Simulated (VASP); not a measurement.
Computed with TPSS meta-GGA, VASP's PBE PAW potentials (set 64) (plane waves; VASP).

VASP ran on this input.

INCAR:
```
ALGO = Normal
EDIFF = 1E-7
ENCUT = 520
ISIF = 2
ISMEAR = -5
LASPH = T
LCHARG = F
LMAXMIX = 4
LMIXTAU = T
LORBIT = 11
LREAL = F
LWAVE = F
METAGGA = TPSS
NEDOS = 601
NELM = 100
PREC = Accurate
SYSTEM = TiN
```

### POSCAR
```
TiN
1
    0.0000000000     2.1223928057     2.1223928057
    2.1223928057    -0.0000000000     2.1223928057
    2.1223928057     2.1223928057     0.0000000000
Ti N
1 1
Direct
  0.0000000000   0.0000000000   0.0000000000
  0.5000000000   0.5000000000   0.5000000000
```

**KPOINTS**
```
Automatic mesh
0
G
  17 17 17
0 0 0
```

KPOINTS_OPT:
```
k-points along high-symmetry lines
10
Line-mode
Reciprocal
  0.000000   0.000000   0.000000 ! GAMMA
  0.500000   0.000000   0.500000 ! X

  0.500000   0.000000   0.500000 ! X
  0.625000   0.250000   0.625000 ! U

  0.375000   0.375000   0.750000 ! K
  0.000000   0.000000   0.000000 ! GAMMA

  0.000000   0.000000   0.000000 ! GAMMA
  0.500000   0.500000   0.500000 ! L

  0.500000   0.500000   0.500000 ! L
  0.500000   0.250000   0.750000 ! W

  0.500000   0.250000   0.750000 ! W
  0.500000   0.000000   0.500000 ! X
```

POTCAR, in this order: Ti_sv N (PBE.64 set). Program: vasp_std.

The resulting files:

OUTCAR:
```
 ion  position               nearest neighbor table
   1  0.000  0.000  0.000-   2 2.12   2 2.12   2 2.12   2 2.12   2 2.12   2 2.12
   2  0.500  0.500  0.500-   1 2.12   1 2.12   1 2.12   1 2.12   1 2.12   1 2.12
  LATTYP: Found a face centered cubic cell.
 ALAT       =     4.2447856114
 Subroutine PRICEL returns:
 Original cell was already a primitive cell.
 Subroutine GETGRP returns: Found 48 space group operations
The static configuration has the point symmetry O_h .
The dynamic configuration has the point symmetry O_h .
 Subroutine INISYM returns: Found 48 space group operations
 Subroutine IBZKPT returns following result:
 Found    165 irreducible k-points:

 Following reciprocal coordinates:
            Coordinates               Weight
  0.000000  0.000000  0.000000      1.000000
  0.058824  0.000000  0.000000      8.000000
  0.117647  0.000000  0.000000      8.000000
  0.176471  0.000000  0.000000      8.000000
  0.235294  0.000000  0.000000      8.000000
  0.294118  0.000000  0.000000      8.000000
  0.352941  0.000000  0.000000      8.000000
  0.411765  0.000000  0.000000      8.000000
  0.470588  0.000000  0.000000      8.000000
...
```

**OSZICAR**
```
       N       E                     dE             d eps       ncg     rms          rms(c)
DAV:   1     0.113453937896E+03    0.11345E+03   -0.89903E+03  3960   0.170E+03
DAV:   2    -0.368680275241E+02   -0.15032E+03   -0.14413E+03  4096   0.419E+02
DAV:   3    -0.487518010436E+02   -0.11884E+02   -0.11562E+02  5280   0.114E+02
DAV:   4    -0.494095399321E+02   -0.65774E+00   -0.65222E+00  5472   0.239E+01
DAV:   5    -0.494293410275E+02   -0.19801E-01   -0.19804E-01  5240   0.360E+00    0.164E+01
DAV:   6    -0.275747220165E+02    0.21855E+02   -0.91347E+00  6172   0.428E+01    0.745E+00
DAV:   7    -0.379719713373E+02   -0.10397E+02   -0.35517E+01  4580   0.819E+01    0.131E+01
DAV:   8    -0.285907897757E+02    0.93812E+01   -0.31830E+01  4760   0.750E+01    0.349E+00
DAV:   9    -0.287249787211E+02   -0.13419E+00   -0.11132E+00  4572   0.125E+01    0.267E+00
DAV:  10    -0.287579052731E+02   -0.32927E-01   -0.69248E-01  4936   0.513E+00    0.163E+00
DAV:  11    -0.287382676990E+02    0.19638E-01   -0.29515E-01  4468   0.579E+00    0.877E-01
DAV:  12    -0.287332849417E+02    0.49828E-02   -0.14666E-02  4752   0.145E+00    0.873E-01
DAV:  13    -0.287412613389E+02   -0.79764E-02   -0.96214E-03  4560   0.116E+00    0.114E+00
DAV:  14    -0.287383445766E+02    0.29168E-02   -0.73488E-02  4416   0.233E+00    0.863E-01
DAV:  15    -0.287395566538E+02   -0.12121E-02   -0.35742E-03  4232   0.733E-01    0.831E-01
DAV:  16    -0.287385518520E+02    0.10048E-02   -0.55604E-04  5232   0.366E-01    0.648E-01
DAV:  17    -0.287371324596E+02    0.14194E-02   -0.26064E-03  4980   0.853E-01    0.241E-01
DAV:  18    -0.287369544819E+02    0.17798E-03   -0.63003E-04  5364   0.386E-01    0.104E-01
DAV:  19    -0.287368645538E+02    0.89928E-04   -0.48834E-04  5084   0.326E-01    0.397E-02
DAV:  20    -0.287369047201E+02   -0.40166E-04   -0.62231E-05  4588   0.947E-02    0.211E-02
DAV:  21    -0.287368978724E+02    0.68477E-05   -0.69271E-06  4792   0.265E-02    0.148E-02
DAV:  22    -0.287369000173E+02   -0.21450E-05   -0.21583E-06  4420   0.140E-02    0.110E-02
DAV:  23    -0.287368995588E+02    0.45855E-06   -0.13008E-06  4168   0.950E-03    0.680E-03
DAV:  24    -0.287369008773E+02   -0.13185E-05   -0.47478E-07  4164   0.735E-03    0.389E-03
DAV:  25    -0.287369004416E+02    0.43574E-06   -0.17108E-07  2680   0.569E-03    0.122E-03
DAV:  26    -0.287369006110E+02   -0.16946E-06   -0.10489E-07  2528   0.258E-03    0.640E-04
DAV:  27    -0.287369006161E+02   -0.50757E-08   -0.13393E-08  1992   0.135E-03
   1 F= -.28736901E+02 E0= -.28736901E+02  d E =0.000000E+00
       N       E                     dE             ncg
```

OUTCAR:
```
------------------------ aborting loop because EDIFF is reached ----------------------------------------
  FORCE on cell =-STRESS in cart. coord.  units (eV):
  Direction    XX          YY          ZZ          XY          YZ          ZX
  --------------------------------------------------------------------------------------
  Total        0.0077254      0.0077254      0.0077254      0.0000000      0.0000000      0.0000000
  in kB        0.6473270      0.6473270      0.6473270      0.0000000      0.0000000      0.0000000
  external PRESSURE =       0.6473270 kB  Pullay stress =       0.0000000 kB
  volume of cell :       19.12
      direct lattice vectors                 reciprocal lattice vectors
     0.000000000  2.122392806  2.122392806    -0.235583158  0.235583158  0.235583158
     2.122392806  0.000000000  2.122392806     0.235583158 -0.235583158  0.235583158
     2.122392806  2.122392806  0.000000000     0.235583158  0.235583158 -0.235583158
 POSITION                                       TOTAL-FORCE (eV/Angst)
 -----------------------------------------------------------------------------------
      0.00000      0.00000      0.00000         0.000000      0.000000      0.000000
      2.12239      2.12239      2.12239        -0.000000     -0.000000     -0.000000
 -----------------------------------------------------------------------------------
    total drift:                                0.000000     -0.000000     -0.000000
  FREE ENERGIE OF THE ION-ELECTRON SYSTEM (eV)
  ---------------------------------------------------
  free  energy   TOTEN  =       -28.7369006161 eV

  energy  without entropy=      -28.7369006161  energy(sigma->0) =      -28.73690062

 total charge

# of ion       s       p       d       tot
------------------------------------------
    1        2.172   6.222   1.955  10.349
    2        1.259   2.526   0.000   3.785
--------------------------------------------------
tot          3.430   8.748   1.955  14.133
```
(Selected blocks of OUTCAR.)

For a metal the tetrahedron method with Blöchl corrections gives inexact stress and forces.

The compound is TiN in the rock salt structure. It was relaxed first. The electron count is odd and the run is not spin-polarised, which forces a metal.
